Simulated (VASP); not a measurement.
A run of VASP 6.6.1:

File INCAR:

```
PREC     = Accurate       # precision mode
ENCUT    = 520            # plane-wave cutoff, eV
EDIFF    = 1E-6           # SCF threshold, eV
ISMEAR   = 0              # smearing method
SIGMA    = 0.02           # smearing width, eV
LREAL    = F              # projectors in reciprocal space
LASPH    = T              # aspherical terms in the spheres
NELM     = 100            # most SCF steps
ALGO     = Normal         # electronic algorithm
ISIF     = 2              # what is computed and relaxed
LWAVE    = F              # write WAVECAR
LCHARG   = F              # write CHGCAR
LDIPOL   = T            
IDIPOL   = 3            
DIPOL    = 0.5 0.5 0.500
GGA      = PE             # functional
IVDW     = 12             # dispersion correction
NBANDS   = 20             # bands
```

The input KPOINTS:

```
regular mesh
0
Gamma
  9 9 1
```

The input POSCAR:

```
Te2W
1.0
    3.5098389235      0.0000000000      0.0000000000
   -1.7549194617      3.0396096709      0.0000000000
    0.0000000000      0.0000000000     32.0000000000
W Te
1 2
Direct
    0.0000000000      0.0000000000      0.5000000000
    0.3333333333      0.6666666667      0.5570032083
    0.3333333333      0.6666666667      0.4429967917
```

Potentials or basis: VASP PAW PBE potentials, release 64 (W_sv, Te).

Run with:

```bash
$ cat potpaw_PBE.64/W_sv/POTCAR potpaw_PBE.64/Te/POTCAR > POTCAR
$ mpirun -np 1 vasp_std > vasp.out
```

Hardware: 1 thread of Intel(R) Xeon(R) 6975P-C (Granite Rapids) (shared host).

Q: How long does it take, and how much memory?

A: It took 110 s on 1 thread of Intel(R) Xeon(R) 6975P-C (Granite Rapids) (shared host), peak memory 0.46 GiB. Counts: scf iterations 22, k points 12.
